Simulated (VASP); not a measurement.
OSZICAR of a VASP run on BaF2 (fluorite):

### OSZICAR
```
       N       E                     dE             d eps       ncg     rms          rms(c)
DAV:   1     0.140285526063E+03    0.14029E+03   -0.12692E+04   512   0.133E+03
DAV:   2    -0.215360134243E+02   -0.16182E+03   -0.15955E+03   640   0.284E+02
DAV:   3    -0.273331359916E+02   -0.57971E+01   -0.57924E+01   688   0.643E+01
DAV:   4    -0.273792149584E+02   -0.46079E-01   -0.46075E-01   624   0.495E+00
DAV:   5    -0.273804437305E+02   -0.12288E-02   -0.12288E-02   696   0.547E-01    0.826E+00
DAV:   6    -0.187455000126E+02    0.86349E+01   -0.67530E+00   752   0.263E+01    0.331E+00
DAV:   7    -0.204767430334E+02   -0.17312E+01   -0.11597E+01   520   0.398E+01    0.435E+00
DAV:   8    -0.199616635782E+02    0.51508E+00   -0.17182E-01   664   0.397E+00    0.432E+00
DAV:   9    -0.220721702560E+02   -0.21105E+01   -0.12322E+00   520   0.734E+00    0.275E+00
DAV:  10    -0.183015695711E+02    0.37706E+01   -0.74915E-01   512   0.109E+01    0.276E+00
DAV:  11    -0.166599568796E+02    0.16416E+01   -0.31482E+00   616   0.183E+01    0.491E+00
DAV:  12    -0.174480450909E+02   -0.78809E+00   -0.12741E+00   528   0.980E+00    0.212E+00
DAV:  13    -0.176657571186E+02   -0.21771E+00   -0.16687E-01   584   0.466E+00    0.109E+00
DAV:  14    -0.161885094861E+02    0.14772E+01   -0.60848E-01   520   0.994E+00    0.708E-01
DAV:  15    -0.163124790232E+02   -0.12397E+00   -0.78729E-01   632   0.693E+00    0.320E+00
DAV:  16    -0.161035060440E+02    0.20897E+00   -0.79513E-01   512   0.626E+00    0.420E-01
DAV:  17    -0.163381424269E+02   -0.23464E+00   -0.97380E-02   512   0.372E+00    0.544E-01
DAV:  18    -0.163722763037E+02   -0.34134E-01   -0.34686E-02   544   0.192E+00    0.193E-01
DAV:  19    -0.163725575356E+02   -0.28123E-03   -0.27701E-03   712   0.484E-01    0.855E-02
DAV:  20    -0.163730331782E+02   -0.47564E-03   -0.37857E-03   560   0.513E-01    0.169E-01
DAV:  21    -0.163729063863E+02    0.12679E-03   -0.20803E-03   536   0.395E-01    0.450E-02
DAV:  22    -0.163728642981E+02    0.42088E-04   -0.79902E-05   688   0.100E-01    0.188E-02
DAV:  23    -0.163729418091E+02   -0.77511E-04   -0.20292E-04   512   0.121E-01    0.362E-02
DAV:  24    -0.163729245763E+02    0.17233E-04   -0.46736E-05   568   0.614E-02    0.292E-02
DAV:  25    -0.163729169284E+02    0.76479E-05   -0.65181E-06   616   0.247E-02    0.177E-02
DAV:  26    -0.163729313820E+02   -0.14454E-04   -0.11819E-05   576   0.316E-02    0.110E-02
DAV:  27    -0.163729365023E+02   -0.51203E-05   -0.21371E-06   480   0.179E-02    0.429E-03
DAV:  28    -0.163729386936E+02   -0.21913E-05   -0.99973E-07   384   0.114E-02    0.135E-03
DAV:  29    -0.163729387996E+02   -0.10598E-06   -0.26567E-07   256   0.549E-03
   1 F= -.16372939E+02 E0= -.16372939E+02  d E =-.163729E+02
```

Question: Which electronic solver shows in the log?

Answer: It is blocked Davidson (ALGO = Normal, or the opening steps of other solvers). The INCAR had ALGO = Normal.

Question: Can the final energy be trusted as converged?

Answer: The calculation finished and met its thresholds. It stopped with EDIFF = 1E-6, NELM = 100, NSW = 60 and EDIFFG = -0.02 after 1 ionic step (MS2 meta-GGA, plane waves, VASP's PBE PAW potentials (set 64)).

The compound is BaF2 in the fluorite structure. It was relaxed first. The start is the result of an earlier pass.
